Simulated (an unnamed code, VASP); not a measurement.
## Sc3TiB in two plane-wave programs

One calculation is typed for both programs; each brings its own data sets. How far apart do they land? The cell is taken from a series of runs on this material, whose earlier steps may have relaxed, scaled, displaced or heated it; both programs get it as it stands.

Program: the unnamed code. Level of theory: plane waves, with VASP 6.6.1 beside it; PBE. Results are calculated unless marked as measured.

## (1) The starting structure

It takes space group Pm-3m (No. 221, cubic). The conventional cell has a = 4.377 Å, b = 4.377 Å, c = 4.377 Å, α = 90.00°, β = 90.00°, γ = 90.00°. Nearest to Ti lie 12 Sc at 3.10 Å. Nearest to Sc lie 2 B at 2.19 Å and 8 Sc at 3.10 Å and 4 Ti at 3.10 Å. B has 6 Sc at 2.19 Å nearest. Farther neighbours are not listed.

Structure file:

```xyz
5
Lattice="4.3770 0.0000 0.0000 0.0000 4.3770 0.0000 0.0000 0.0000 4.3770" Properties=species:S:1:pos:R:3 pbc="T T T"
Ti    0.0000    0.0000    0.0000
Sc    2.1885    2.1885    0.0000
Sc    0.0000    2.1885    2.1885
Sc    2.1885    0.0000    2.1885
B     2.1885    2.1885    2.1885
```

## (2) VASP: relaxation of cell and atoms, PBE

The relaxed volume is the usual yardstick between codes: in a stiff, nearly cubic crystal its relative difference is about their pressure difference at one cell divided by the bulk modulus.

Lines of VASP's logs that name or quote its potential files are left out.

File INCAR:

```
ALGO     = Normal         # electronic algorithm
EDIFF    = 1E-6           # SCF threshold, eV
EDIFFG   = -0.015         # ionic threshold
ENCUT    = 600            # plane-wave cutoff, eV
GGA      = PE             # functional
IBRION   = 2              # ionic algorithm
ISIF     = 3              # what is computed and relaxed
ISMEAR   = -1             # smearing method
LASPH    = True           # aspherical terms in the spheres
LCHARG   = False          # write CHGCAR
LREAL    = False          # projectors in reciprocal space
LWAVE    = False          # write WAVECAR
NELM     = 80             # most SCF steps
NSW      = 90             # ionic steps
PREC     = Accurate       # precision mode
SIGMA    = 0.05           # smearing width, eV
```

File POSCAR:

```
Sc3TiB
1.0
    4.3770000000      0.0000000000      0.0000000000
    0.0000000000      4.3770000000      0.0000000000
    0.0000000000      0.0000000000      4.3770000000
Ti Sc B
1 3 1
Direct
    0.0000000000      0.0000000000      0.0000000000
    0.5000000000      0.5000000000      0.0000000000
    0.0000000000      0.5000000000      0.5000000000
    0.5000000000      0.0000000000      0.5000000000
    0.5000000000      0.5000000000      0.5000000000
```

File KPOINTS:

```
k-points
0
Gamma
  6 6 6
```

Potentials, in the order of the species: Ti_sv, Sc_sv and B (PBE family, release 64).

The run is started by

```bash
$ mpirun -np 1 vasp_std > vasp.out
```

Numbers of over 12 decimals in the logs are rounded to 6 here.

The log of the run:

```text
[banner, memory and clock lines left out]
POSCAR found type information on POSCAR TiScB
 POSCAR found :  3 types and       5 ions
 LDA part: xc-table for (Slater+PW92), standard interpolation
 POSCAR, INCAR and KPOINTS ok, starting setup
 FFT: planning ... GRIDC
 FFT: planning ... GRID_SOFT
 FFT: planning ... GRID
 WAVECAR not read
 entering main loop
N       E                     dE             d eps       ncg     rms          rms(c)
DAV:   1     0.945907100908E+03    0.94591E+03   -0.24226E+04  1120   0.215E+03
DAV:   2     0.532142153298E+02   -0.89269E+03   -0.88444E+03  1616   0.814E+02
DAV:   3    -0.356993097310E+02   -0.88914E+02   -0.86154E+02  1904   0.317E+02
DAV:   4    -0.419079303809E+02   -0.62086E+01   -0.58881E+01  2072   0.668E+01
DAV:   5    -0.421811642123E+02   -0.27323E+00   -0.26435E+00  1952   0.123E+01    0.235E+01
DAV:   6    -0.415051307294E+02    0.67603E+00   -0.14116E+02  1576   0.533E+01    0.331E+01
DAV:   7    -0.340581472896E+02    0.74470E+01   -0.18886E+02  1688   0.559E+01    0.106E+01
DAV:   8    -0.322214996123E+02    0.18366E+01   -0.60417E+00  1616   0.164E+01    0.752E+00
DAV:   9    -0.320688185466E+02    0.15268E+00   -0.12637E+01  1576   0.148E+01    0.919E+00
DAV:  10    -0.314226631878E+02    0.64616E+00   -0.26350E+00  1784   0.720E+00    0.310E+00
DAV:  11    -0.314286493923E+02   -0.59862E-02   -0.68241E-02  1920   0.180E+00    0.285E+00
DAV:  12    -0.313716212169E+02    0.57028E-01   -0.15569E-01  1696   0.165E+00    0.113E+00
DAV:  13    -0.313568870611E+02    0.14734E-01   -0.10334E-01  1744   0.125E+00    0.189E-01
DAV:  14    -0.313576760706E+02   -0.78901E-03   -0.47921E-03  1908   0.386E-01    0.258E-01
DAV:  15    -0.313576462461E+02    0.29825E-04   -0.21636E-04  1640   0.725E-02    0.255E-01
DAV:  16    -0.313569408484E+02    0.70540E-03   -0.53757E-03  1608   0.316E-01    0.100E-01
DAV:  17    -0.313569024046E+02    0.38444E-04   -0.41346E-04  1752   0.133E-01    0.203E-02
DAV:  18    -0.313569019063E+02    0.49824E-06   -0.10338E-05  1496   0.243E-02    0.161E-02
DAV:  19    -0.313569017348E+02    0.17155E-06   -0.36683E-06  1296   0.178E-02
   1 F= -.31356902E+02 E0= -.31316654E+02  d E =-.313569E+02
       N       E                     dE             d eps       ncg     rms          rms(c)
DAV:   1    -0.972300131744E+02   -0.65873E+02   -0.14944E+03  1528   0.463E+02    0.746E+01
DAV:   2    -0.982818096694E+02   -0.10518E+01   -0.20588E+03  1580   0.306E+02    0.403E+01
DAV:   3    -0.500830372828E+02    0.48199E+02   -0.15065E+02  1412   0.110E+02    0.211E+01
DAV:   4    -0.323935272708E+02    0.17690E+02   -0.57501E+01  1816   0.389E+01    0.108E+01
DAV:   5    -0.353373796190E+02   -0.29439E+01   -0.41089E+01  1712   0.186E+01    0.225E+01
DAV:   6    -0.335905337769E+02    0.17468E+01   -0.78248E+01  1596   0.299E+01    0.897E+00
DAV:   7    -0.331794697065E+02    0.41106E+00   -0.46992E+00  1732   0.112E+01    0.808E+00
DAV:   8    -0.321966414620E+02    0.98283E+00   -0.31110E+00  1584   0.741E+00    0.221E+00
DAV:   9    -0.322325762967E+02   -0.35935E-01   -0.47148E-01  1888   0.296E+00    0.181E+00
DAV:  10    -0.322054271509E+02    0.27149E-01   -0.31235E-01  1672   0.194E+00    0.106E+00
DAV:  11    -0.322154215224E+02   -0.99944E-02   -0.43055E-02  1824   0.826E-01    0.124E+00
DAV:  12    -0.322121161280E+02    0.33054E-02   -0.13903E-02  1504   0.669E-01    0.720E-01
DAV:  13    -0.322147641446E+02   -0.26480E-02   -0.86880E-02  1824   0.818E-01    0.663E-01
DAV:  14    -0.322119671866E+02    0.27970E-02   -0.39119E-02  1588   0.618E-01    0.128E-01
DAV:  15    -0.322123505342E+02   -0.38335E-03   -0.50926E-03  1588   0.259E-01    0.178E-01
DAV:  16    -0.322120601125E+02    0.29042E-03   -0.87072E-04  1612   0.138E-01    0.638E-02
DAV:  17    -0.322120409450E+02    0.19167E-04   -0.24555E-04  1760   0.598E-02    0.192E-02
DAV:  18    -0.322120448437E+02   -0.38987E-05   -0.22980E-05  1192   0.238E-02    0.224E-02
DAV:  19    -0.322120412061E+02    0.36376E-05   -0.34668E-05  1592   0.235E-02    0.419E-03
DAV:  20    -0.322120432923E+02   -0.20862E-05   -0.12049E-05   888   0.106E-02    0.334E-03
DAV:  21    -0.322120443954E+02   -0.11031E-05   -0.10325E-05   740   0.583E-03    0.113E-03
DAV:  22    -0.322120449452E+02   -0.54983E-06   -0.53661E-06   704   0.562E-03
   2 F= -.32212045E+02 E0= -.32156024E+02  d E =-.855143E+00
       N       E                     dE             d eps       ncg     rms          rms(c)
DAV:   1    -0.382527804461E+02   -0.60407E+01   -0.14541E+02  1400   0.138E+02    0.177E+01
DAV:   2    -0.380876332478E+02    0.16515E+00   -0.46574E+01  1680   0.509E+01    0.247E+01
DAV:   3    -0.340679658019E+02    0.40197E+01   -0.81916E+01  1604   0.338E+01    0.968E+00
DAV:   4    -0.328722326560E+02    0.11957E+01   -0.34890E+00  1764   0.124E+01    0.576E+00
DAV:   5    -0.324286777614E+02    0.44355E+00   -0.18220E+00  1888   0.551E+00    0.115E+00
DAV:   6    -0.324452587157E+02   -0.16581E-01   -0.22679E-01  2012   0.233E+00    0.126E+00
DAV:   7    -0.324580649325E+02   -0.12806E-01   -0.11601E-01  1792   0.152E+00    0.593E-01
DAV:   8    -0.324556817562E+02    0.23832E-02   -0.16530E-02  2008   0.667E-01    0.156E-01
DAV:   9    -0.324557255897E+02   -0.43833E-04   -0.41556E-03  1880   0.304E-01    0.718E-02
DAV:  10    -0.324557070317E+02    0.18558E-04   -0.31994E-04  1872   0.116E-01    0.193E-02
DAV:  11    -0.324557083393E+02   -0.13076E-05   -0.27191E-05  1592   0.314E-02    0.604E-03
DAV:  12    -0.324557086158E+02   -0.27645E-06   -0.68992E-06  1276   0.158E-02
   3 F= -.32455709E+02 E0= -.32402709E+02  d E =-.109881E+01
[... lines that VASP prints between these steps are left out, but for these:]
 reached required accuracy - stopping structural energy minimisation
```

Hardware: 1 MPI rank of an x86-64 processor (model not recorded), shared host.

Parts of OUTCAR (step 2):

```text
 ion  position               nearest neighbor table
   1  0.000  0.000  0.000-   2 3.10   3 3.10   4 3.10   3 3.10   4 3.10   2 3.10   3 3.10   3 3.10
                             2 3.10   4 3.10   4 3.10   2 3.10
   2  0.500  0.500  0.000-   5 2.19   5 2.19   4 3.10   1 3.10   3 3.10   4 3.10   3 3.10   1 3.10
                             4 3.10   4 3.10   1 3.10   3 3.10   3 3.10   1 3.10
   3  0.000  0.500  0.500-   5 2.19   5 2.19   4 3.10   1 3.10   1 3.10   2 3.10   1 3.10   4 3.10
                             1 3.10   2 3.10   4 3.10   2 3.10   2 3.10   4 3.10
   4  0.500  0.000  0.500-   5 2.19   5 2.19   3 3.10   1 3.10   1 3.10   2 3.10   2 3.10   3 3.10
                             2 3.10   2 3.10   1 3.10   3 3.10   1 3.10   3 3.10
   5  0.500  0.500  0.500-   2 2.19   3 2.19   4 2.19   2 2.19   4 2.19   3 2.19

----------------------------------------------------------------------------------------

  volume of cell :      83.8551

  direct lattice vectors                    reciprocal lattice vectors
     4.377000000  0.000000000  0.000000000     0.228466987  0.000000000  0.000000000
     0.000000000  4.377000000  0.000000000     0.000000000  0.228466987  0.000000000
     0.000000000  0.000000000  4.377000000     0.000000000  0.000000000  0.228466987

 Following reciprocal coordinates:
            Coordinates               Weight
  0.000000  0.000000  0.000000      1.000000
  0.166667  0.000000  0.000000      6.000000
  0.333333  0.000000  0.000000      6.000000
  0.500000  0.000000  0.000000      3.000000
  0.166667  0.166667  0.000000     12.000000
  0.333333  0.166667  0.000000     24.000000
  0.500000  0.166667  0.000000     12.000000
  0.333333  0.333333  0.000000     12.000000
  0.500000  0.333333  0.000000     12.000000
  0.500000  0.500000  0.000000      3.000000
[...]
19       2.4641      2.00000
     20       2.6028      2.00000
     21       2.9474      2.00000
     22       3.4368      2.00000
     23       3.6036      1.99998
     24       4.2208      0.68345
     25       4.3212      0.13027
     26       4.3558      0.06745
     27       4.7266      0.00004
     28       4.9427      0.00000

 k-point    14 :       0.3333    0.3333    0.1667
  band No.  band energies     occupation
      1     -53.0955      2.00000
      2     -44.8875      2.00000
      3     -44.8701      2.00000
      4     -44.8658      2.00000
      5     -29.3299      2.00000
      6     -29.3297      2.00000
      7     -29.3288      2.00000
      8     -23.6685      2.00000
      9     -23.6397      2.00000
     10     -23.6265      2.00000
     11     -23.5539      2.00000
     12     -23.5423      2.00000
     13     -23.5230      2.00000
     14     -23.5085      2.00000
     15     -23.3518      2.00000
     16     -23.3075      2.00000
     17      -1.8896      2.00000
     18       1.2835      2.00000
     19       1.7273      2.00000
     20       2.4268      2.00000
     21       2.8898      2.00000
     22       3.6056      1.99998
     23       3.7729      1.99950
     24       4.1231      1.57129
     25       4.2067      0.81516
     26       4.3830      0.03972
     27       4.5235      0.00243
     28       4.9756      0.00000

 k-point    15 :       0.5000    0.3333    0.1667
  band No.  band energies     occupation
      1     -53.0955      2.00000
      2     -44.8820      2.00000
      3     -44.8745      2.00000
      4     -44.8669      2.00000
      5     -29.3301      2.00000
      6     -29.3299      2.00000
      7     -29.3289      2.00000
      8     -23.6719      2.00000
      9     -23.6378      2.00000
     10     -23.6327      2.00000
     11     -23.5511      2.00000
     12     -23.5440      2.00000
     13     -23.5343      2.00000
     14     -23.4972      2.00000
     15     -23.3567      2.00000
     16     -23.2979      2.00000
     17      -1.6374      2.00000
     18       1.0945      2.00000
     19       1.7434      2.00000
     20       2.5280      2.00000
     21       2.5552      2.00000
     22       3.6995      1.99989
     23       3.8399      1.99811
     24       4.2044      0.83730
     25       4.2553      0.41333
     26       4.2763      0.29201
     27       4.5592      0.00119
     28       4.8565      0.00000

 k-point    16 :       0.5000    0.5000    0.1667
  band No.  band energies     occupation
      1     -53.0955      2.00000
      2     -44.8745      2.00000
      3     -44.8745      2.00000
      4     -44.8744      2.00000
      5     -29.3303      2.00000
      6     -29.3303      2.00000
      7     -29.3288      2.00000
      8     -23.6847      2.00000
      9     -23.6328      2.00000
     10     -23.6328      2.00000
     11     -23.5752      2.00000
     12     -23.5339      2.00000
     13     -23.5339      2.00000
     14     -23.4847      2.00000
     15     -23.3620      2.00000
     16     -23.2843      2.00000
     17      -1.3848      2.00000
     18       1.3081      2.00000
     19       1.3081      2.00000
     20       2.2806      2.00000
     21       2.5510      2.00000
     22       4.0220      1.93027
     23       4.0220      1.93027
     24       4.1214      1.58253
     25       4.2393      0.52826
     26       4.2693      0.32914
     27       4.2693      0.32914
     28       4.8829      0.00000

------------------------ aborting loop because EDIFF is reached ----------------------------------------

  FORCE on cell =-STRESS in cart. coord.  units (eV):
  Direction    XX          YY          ZZ          XY          YZ          ZX
  --------------------------------------------------------------------------------------
  augment   146.76579   146.76579   146.76579    -0.00000    -0.00000     0.00000
  -------------------------------------------------------------------------------------
  Total        0.0644367      0.0644367      0.0644367     -0.0000000      0.0000000      0.0000000
  in kB        1.0036786      1.0036786      1.0036786     -0.0000000      0.0000000      0.0000000
  external PRESSURE =       1.0036786 kB  Pullay stress =       0.0000000 kB

 VOLUME and BASIS-vectors are now :
 -----------------------------------------------------------------------------
  energy-cutoff  :      600.00
  volume of cell :      102.86
      direct lattice vectors                 reciprocal lattice vectors
     4.685431899  0.000000000  0.000000000     0.213427496 -0.000000000  0.000000000
     0.000000000  4.685431899  0.000000000    -0.000000000  0.213427496  0.000000000
    -0.000000000 -0.000000000  4.685431899    -0.000000000 -0.000000000  0.213427496

 POSITION                                       TOTAL-FORCE (eV/Angst)
 -----------------------------------------------------------------------------------
      0.00000      0.00000      0.00000        -0.000000      0.000000      0.000000
      2.34272      2.34272      0.00000        -0.000000      0.000000      0.000000
      0.00000      2.34272      2.34272         0.000000     -0.000000      0.000000
      2.34272      0.00000      2.34272        -0.000000     -0.000000      0.000000
      2.34272      2.34272      2.34272        -0.000000      0.000000      0.000000
 -----------------------------------------------------------------------------------
    total drift:                                0.000000      0.000000      0.000000

  FREE ENERGIE OF THE ION-ELECTRON SYSTEM (eV)
  ---------------------------------------------------
  free  energy   TOTEN  =       -32.4557086158 eV

  energy  without entropy=      -32.3497084548  energy(sigma->0) =      -32.40270854

 reached required accuracy - stopping structural energy minimisation

[... 4 further parts left out ...]
```

[end of part 1 of 2]

[Lines on the potential files, build, host, timing and source positions are cut from VASP's logs without a mark.]

[Logs are printed without paths, hosts, clocks, repeated set-up lines and the standing remarks that a program may print on its own settings, such as how far it seeks lower states.]

[Hosts, paths, dates, database ids (printed as entryN), source tags and the programs' standing remarks are cut or masked in the printed files.]

[VASP runs that did not converge can be left out without a line of their own.]
